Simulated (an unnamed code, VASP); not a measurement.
# LiBeF3: VASP beside the unnamed code, part 2 of 3

Aim: how closely do two programs agree when they are given the same cell, functional and k mesh? The cell is generated by rule, not measured, and may not be a known phase. The cell is taken from a series of runs on this material, whose earlier steps may have relaxed, scaled, displaced or heated it; both programs get it as it stands.

VASP 6.6.1 and the unnamed code.

So far: Set-up; the unnamed code: zone-centre phonons, PBE.

### Step 3. VASP: zone-centre phonons, PBE

Level of this step: PBE; plane waves and PAW (Li_sv, Be, F); invented cell (VASP).

The same cell, functional and mesh now go to VASP, with its own data sets.

Lines of VASP's logs that name or quote its potential files are left out.

Input file INCAR:

```
SYSTEM = LiBeF3
PREC = Accurate
ENCUT = 750
EDIFF = 1E-08
NELM = 120
ISMEAR = 0
SIGMA = 0.01
LREAL = .FALSE.
ALGO = Normal
GGA = PE
NBANDS = 19
LORBIT = 11
LWAVE = .FALSE.
LCHARG = .FALSE.
ISIF = 2
IBRION = 8
LEPSILON = .TRUE.
LASPH = .TRUE.
GGA_COMPAT = .FALSE.
EFERMI = MIDGAP
KPAR = 2
```

Input file POSCAR:

```
LiBeF3
1.0
    2.8307319555      1.6343238565      3.6317049792
   -2.8307319555      1.6343238565      3.6317049792
    0.0000000000     -3.2686477130      3.6317049792
Li Be F
1 1 3
Direct
    0.7607604965      0.7607604965      0.7607604965
    0.4142788958      0.4142788958      0.4142788958
    0.5663984798      0.1144671569      0.5663984798
    0.1144671569      0.5663984798      0.5663984798
    0.5663984798      0.5663984798      0.1144671569
```

Input file KPOINTS:

```
Automatic mesh
0
Gamma
6 6 6
0 0 0
```

Potentials, in the order of the species: Li_sv, Be and F (PBE family, release 64).

Started as:

```bash
> mpirun -np 2 vasp_std
```

The log of the run:

```text
[banner, memory and clock lines left out]
running    2 mpi-ranks, on    1 nodes
 distrk:  each k-point on    1 cores,    2 groups
 distr:  one band on    1 cores,    1 groups

 POSCAR found type information on POSCAR LiBeF
 POSCAR found :  3 types and       5 ions
 LDA part: xc-table for (Slater+PW92), standard interpolation
 POSCAR, INCAR and KPOINTS ok, starting setup
 FFT: planning ... GRIDC
 FFT: planning ... GRID_SOFT
 FFT: planning ... GRID
 WAVECAR not read
 entering main loop
       N       E                     dE             d eps       ncg     rms          rms(c)
DAV:   1     0.240159962909E+03    0.24016E+03   -0.15622E+04  1216   0.164E+03
DAV:   2    -0.803135777748E+01   -0.24819E+03   -0.24134E+03  1553   0.353E+02
DAV:   3    -0.268800553326E+02   -0.18849E+02   -0.18800E+02  1406   0.106E+02
DAV:   4    -0.290705168725E+02   -0.21905E+01   -0.21856E+01  2391   0.205E+01
DAV:   5    -0.290960394609E+02   -0.25523E-01   -0.25521E-01  1417   0.252E+00    0.947E+00
DAV:   6    -0.263689511204E+02    0.27271E+01   -0.10264E+01  1312   0.221E+01    0.323E+00
DAV:   7    -0.262761527631E+02    0.92798E-01   -0.20559E-01  1617   0.313E+00    0.198E+00
DAV:   8    -0.262495547242E+02    0.26598E-01   -0.11656E-01  1363   0.322E+00    0.274E-01
DAV:   9    -0.262558220212E+02   -0.62673E-02   -0.96640E-03  1329   0.672E-01    0.158E-01
DAV:  10    -0.262580483314E+02   -0.22263E-02   -0.22456E-03  1234   0.425E-01    0.247E-02
DAV:  11    -0.262580415938E+02    0.67376E-05   -0.92017E-05  1426   0.912E-02    0.107E-02
DAV:  12    -0.262580275695E+02    0.14024E-04   -0.16709E-05  1303   0.393E-02    0.351E-03
DAV:  13    -0.262580269109E+02    0.65868E-06   -0.20083E-06  1463   0.123E-02    0.131E-03
DAV:  14    -0.262580269372E+02   -0.26298E-07   -0.38697E-07  1750   0.480E-03    0.380E-04
DAV:  15    -0.262580269484E+02   -0.11200E-07   -0.26721E-08  1283   0.135E-03    0.118E-04
DAV:  16    -0.262580269467E+02    0.16448E-08   -0.30365E-09  1272   0.428E-04
   1 F= -.26258027E+02 E0= -.26258027E+02  d E =0.000000E+00
 Linear response reoptimize wavefunctions to high precision
DAV:   1    -0.262580269440E+02    0.27158E-08   -0.30658E-10  1030   0.153E-04
DAV:   2    -0.262580269440E+02   -0.49113E-10   -0.69228E-11   755   0.586E-05
 Linear response G [H, r] |phi>, progress :
  Direction:   1
       N       E                     dE             d eps       ncg     rms
RMM:   1    -0.946037789742E+02   -0.94604E+02    0.33608E+02  2076   0.199E+02
RMM:   2    -0.896855126881E+02    0.49183E+01   -0.36175E+01  2421   0.350E+01
RMM:   3    -0.900700845581E+02   -0.38457E+00   -0.63105E+00  2925   0.107E+01
RMM:   4    -0.902139800235E+02   -0.14390E+00   -0.13239E+00  2991   0.460E+00
RMM:   5    -0.902670692041E+02   -0.53089E-01   -0.19769E-01  3083   0.188E+00
RMM:   6    -0.902729139708E+02   -0.58448E-02   -0.47297E-02  3102   0.897E-01
RMM:   7    -0.902746023549E+02   -0.16884E-02   -0.78873E-03  3138   0.349E-01
RMM:   8    -0.902748542424E+02   -0.25189E-03   -0.19594E-03  3038   0.166E-01
RMM:   9    -0.902749284118E+02   -0.74169E-04   -0.22076E-04  3057   0.744E-02
RMM:  10    -0.902749404824E+02   -0.12071E-04    0.16700E-03  3095   0.371E-02
RMM:  11    -0.902749452502E+02   -0.47678E-05    0.17085E-03  3150   0.182E-02
RMM:  12    -0.902749464341E+02   -0.11839E-05    0.88419E-04  3162   0.102E-02
RMM:  13    -0.902749470172E+02   -0.58308E-06    0.58196E-04  3119   0.595E-03
RMM:  14    -0.902749473050E+02   -0.28782E-06    0.34848E-04  3058   0.411E-03
RMM:  15    -0.902749473035E+02    0.14996E-08    0.13397E-04  3022   0.320E-03
RMM:  16    -0.902749474484E+02   -0.14484E-06    0.15603E-04  2956   0.272E-03
RMM:  17    -0.902749473355E+02    0.11288E-06    0.84969E-05  2773   0.250E-03
RMM:  18    -0.902749474145E+02   -0.78968E-07    0.64360E-05  2605   0.236E-03
RMM:  19    -0.902749473429E+02    0.71587E-07    0.62796E-05  2474   0.229E-03
RMM:  20    -0.902749474359E+02   -0.93047E-07    0.57881E-05  2389   0.225E-03
RMM:  21    -0.902749473345E+02    0.10143E-06    0.59502E-05  2352   0.222E-03
 Linear response G [H, r] |phi>, progress :
  Direction:   2
       N       E                     dE             d eps       ncg     rms
RMM:   1    -0.957020750796E+02   -0.95702E+02    0.32222E+02  2021   0.200E+02
RMM:   2    -0.899618194056E+02    0.57403E+01   -0.34513E+01  2484   0.348E+01
RMM:   3    -0.903117192341E+02   -0.34990E+00   -0.57109E+00  2943   0.106E+01
RMM:   4    -0.904690593103E+02   -0.15734E+00   -0.12059E+00  3012   0.450E+00
RMM:   5    -0.905178848694E+02   -0.48826E-01   -0.17492E-01  3106   0.182E+00
RMM:   6    -0.905231781535E+02   -0.52933E-02   -0.42357E-02  3116   0.864E-01
RMM:   7    -0.905246753769E+02   -0.14972E-02   -0.69660E-03  3148   0.336E-01
RMM:   8    -0.905249018641E+02   -0.22649E-03   -0.16323E-03  3072   0.158E-01
RMM:   9    -0.905249724261E+02   -0.70562E-04   -0.54928E-04  3062   0.707E-02
[...]
RMM:  16    -0.174955862988E+00   -0.10643E-05   -0.76146E-04 10953   0.200E-02    0.105E-03
RMM:  17    -0.174957449648E+00   -0.15867E-05   -0.67481E-04 10237   0.180E-02    0.120E-03
RMM:  18    -0.174956710029E+00    0.73962E-06   -0.56369E-04 11006   0.161E-02    0.138E-03
RMM:  19    -0.174956730335E+00   -0.20305E-07   -0.48313E-04 10515   0.144E-02    0.155E-03
[...]
RMM:   3    -0.108379500869E-01    0.31426E-04   -0.34514E-04  8790   0.157E-01    0.720E-02
RMM:   4    -0.108311049559E-01    0.68451E-05   -0.45543E-04  8355   0.122E-01    0.141E-02
RMM:   5    -0.108570479545E-01   -0.25943E-04   -0.23167E-04  9443   0.476E-02    0.727E-03
RMM:   6    -0.108467435527E-01    0.10304E-04   -0.65631E-05  9204   0.254E-02    0.212E-03
RMM:   7    -0.108459331276E-01    0.81043E-06   -0.29468E-05 10664   0.118E-02    0.124E-03
RMM:   8    -0.108429937682E-01    0.29394E-05    0.17014E-05 10484   0.596E-03    0.538E-04
RMM:   9    -0.108425447014E-01    0.44907E-06    0.19625E-05 10921   0.299E-03    0.174E-04
RMM:  10    -0.108424907862E-01    0.53915E-07   -0.25448E-06 11162   0.149E-03    0.115E-04
RMM:  11    -0.108426948491E-01   -0.20406E-06    0.42786E-08 11467   0.727E-04    0.155E-05
RMM:  12    -0.108428227940E-01   -0.12794E-06   -0.17199E-06 11683   0.337E-04    0.193E-05
RMM:  13    -0.108427337586E-01    0.89035E-07   -0.44727E-07 11463   0.164E-04    0.460E-06
RMM:  14    -0.108427444405E-01   -0.10682E-07   -0.48119E-07 11646   0.843E-05    0.407E-06
RMM:  15    -0.108427675567E-01   -0.23116E-07   -0.45950E-07 11423   0.462E-05    0.523E-07
RMM:  16    -0.108427494108E-01    0.18146E-07   -0.26245E-07 11380   0.277E-05    0.282E-07
RMM:  17    -0.108427501046E-01   -0.69376E-09   -0.20368E-08 10898   0.188E-05    0.230E-07
 first order change of Fermi-energy   0.13053E-05
 force on displaced ion       2 direction 1 : -27.060   0.042   0.000
 Born effective charge ion    2 direction 1 :   1.821   0.000   0.000
 Linear response progress:
  Degree of freedom:   4/  6
       N       E                     dE             d eps       ncg     rms          rms(c)
RMM:   1    -0.738526619834E-02   -0.73853E-02   -0.83847E-04  2476   0.783E-01
RMM:   2    -0.680660638400E-02    0.57866E-03   -0.56540E-04  2083   0.136E-01    0.731E-02
RMM:   3    -0.657083625044E-02    0.23577E-03   -0.42819E-05  2045   0.480E-02    0.461E-02
RMM:   4    -0.631907616583E-02    0.25176E-03   -0.10164E-04  2214   0.769E-02    0.648E-03
RMM:   5    -0.628203319616E-02    0.37043E-04   -0.78788E-06  2300   0.200E-02    0.125E-03
RMM:   6    -0.628321530961E-02   -0.11821E-05   -0.10601E-06  2620   0.434E-03    0.746E-04
RMM:   7    -0.628364468964E-02   -0.42938E-06   -0.35974E-07  2601   0.217E-03    0.225E-04
RMM:   8    -0.628445075089E-02   -0.80606E-06   -0.88669E-09  2810   0.962E-04    0.783E-05
RMM:   9    -0.628483389396E-02   -0.38314E-06   -0.43816E-08  2830   0.448E-04    0.263E-05
RMM:  10    -0.628482502179E-02    0.88722E-08    0.39872E-08  2987   0.194E-04    0.175E-05
 first order change of Fermi-energy  -0.62596E-01
 force on displaced ion       2 direction 3 :   0.000  -0.000  -5.505
 Born effective charge ion    2 direction 3 :   0.000  -0.000   1.042
 Linear response progress:
  Degree of freedom:   5/  6
       N       E                     dE             d eps       ncg     rms          rms(c)
RMM:   1    -0.548410979648E+00   -0.54841E+00    0.67638E-01  9970   0.488E+00
RMM:   2    -0.540402686360E+00    0.80083E-02   -0.97906E-03  8470   0.813E-01    0.153E-01
RMM:   3    -0.542009931819E+00   -0.16072E-02   -0.19357E-03  9334   0.289E-01    0.823E-02
RMM:   4    -0.544210645791E+00   -0.22007E-02   -0.93545E-04  8859   0.201E-01    0.174E-02
RMM:   5    -0.544415237840E+00   -0.20459E-03   -0.28677E-04 10833   0.853E-02    0.107E-02
RMM:   6    -0.544355439819E+00    0.59798E-04   -0.46044E-05 11130   0.348E-02    0.315E-03
RMM:   7    -0.544384497046E+00   -0.29057E-04   -0.78545E-06 11590   0.157E-02    0.185E-03
RMM:   8    -0.544374147956E+00    0.10349E-04   -0.95514E-06 11211   0.763E-03    0.784E-04
RMM:   9    -0.544368513508E+00    0.56344E-05    0.10893E-05 11794   0.376E-03    0.212E-04
RMM:  10    -0.544369258838E+00   -0.74533E-06   -0.21959E-06 11914   0.175E-03    0.101E-04
RMM:  11    -0.544369257257E+00    0.15813E-08    0.71433E-07 11940   0.813E-04    0.639E-05
RMM:  12    -0.544369333427E+00   -0.76170E-07   -0.23833E-07 11909   0.417E-04    0.215E-05
RMM:  13    -0.544369269231E+00    0.64196E-07   -0.14680E-07 12155   0.224E-04    0.117E-05
RMM:  14    -0.544369255976E+00    0.13254E-07    0.26604E-07 12008   0.128E-04    0.804E-06
RMM:  15    -0.544369257590E+00   -0.16140E-08    0.12621E-07 11798   0.920E-05    0.371E-06
RMM:  16    -0.544369252113E+00    0.54775E-08    0.51406E-08 11801   0.753E-05    0.169E-06
 first order change of Fermi-energy  -0.19140E+00
 force on displaced ion       3 direction 1 : -18.371   9.223  -0.366
 Born effective charge ion    3 direction 1 :  -1.139   0.289   0.002
 Linear response progress:
  Degree of freedom:   6/  6
       N       E                     dE             d eps       ncg     rms          rms(c)
RMM:   1    -0.543219507950E+00   -0.54322E+00    0.58166E-01  5129   0.454E+00
RMM:   2    -0.536747548528E+00    0.64720E-02   -0.89422E-03  4803   0.819E-01    0.993E-02
RMM:   3    -0.538291250433E+00   -0.15437E-02   -0.92093E-04  4642   0.200E-01    0.522E-02
RMM:   4    -0.540082368412E+00   -0.17911E-02   -0.42908E-04  4736   0.122E-01    0.112E-02
RMM:   5    -0.540259633234E+00   -0.17726E-03   -0.12100E-04  5798   0.438E-02    0.455E-03
RMM:   6    -0.540140765286E+00    0.11887E-03   -0.25870E-05  6104   0.196E-02    0.182E-03
RMM:   7    -0.540152177110E+00   -0.11412E-04   -0.40270E-06  6530   0.821E-03    0.396E-04
RMM:   8    -0.540151636651E+00    0.54046E-06   -0.74135E-07  6782   0.390E-03    0.191E-04
RMM:   9    -0.540150904819E+00    0.73183E-06   -0.20499E-06  6748   0.179E-03    0.116E-04
RMM:  10    -0.540152197429E+00   -0.12926E-05    0.50935E-07  6730   0.857E-04    0.597E-05
RMM:  11    -0.540151366507E+00    0.83092E-06    0.84360E-07  6796   0.457E-04    0.227E-05
RMM:  12    -0.540151510509E+00   -0.14400E-06    0.51164E-07  6967   0.216E-04    0.143E-05
RMM:  13    -0.540151548380E+00   -0.37872E-07    0.24191E-07  6998   0.132E-04    0.691E-06
RMM:  14    -0.540151547950E+00    0.43047E-09    0.19810E-07  6800   0.974E-05    0.240E-06
RMM:  15    -0.540151558893E+00   -0.10943E-07    0.81617E-08  6893   0.789E-05    0.127E-06
RMM:  16    -0.540151565404E+00   -0.65105E-08    0.54907E-08  6721   0.689E-05    0.515E-07
 first order change of Fermi-energy  -0.12324E-01
 force on displaced ion       3 direction 3 :  -0.367   0.212  -0.788
 Born effective charge ion    3 direction 3 :  -0.004   0.002  -0.614
 Born effective charges drift removed
 Linear response finished
```

(Continued in part 3 of 3.)

[Lines on the potential files, build, host, timing and source positions are cut from VASP's logs without a mark.]

[Logs are printed without paths, hosts, clocks, repeated set-up lines and the standing remarks that a program may print on its own settings, such as how far it seeks lower states.]

[Hosts, paths, dates, database ids (printed as entryN), source tags and the programs' standing remarks are cut or masked in the printed files.]

[VASP runs that did not converge can be left out without a line of their own.]
